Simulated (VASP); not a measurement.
Method: PBEsol GGA, VASP's PBE PAW potentials (set 64) (plane waves; VASP). For the first row: Run with 400 eV cut-off, 6×6×6 Γ-centred mesh, tetrahedra with Blöchl corrections, potentials Zn Sn_d P.

| system | energy (eV/atom) |
|---|---|
| ZnSnP₂ (relaxed from the chalcopyrite structure, space group I-42d) | -4.5189 |
| Zn (hcp) | -1.5812 |
| Sn (beta) | -4.2599 |
| P (black) | -5.7620 |

The references are the elements' solids at the same level; no temperature or zero-point terms are added.   Without a dispersion term in the relaxation, distances and binding between the weakly bound layers, chains or molecules are unreliable, and so is what depends on them.

Problem. What is the formation energy per atom of ZnSnP2?

Solution. The references average (2×(-1.5812) + 2×(-4.2599) + 4×(-5.7620))/8 = -4.3413 eV, so the formation energy is -4.5189 − (-4.3413) = -0.178 eV/atom.
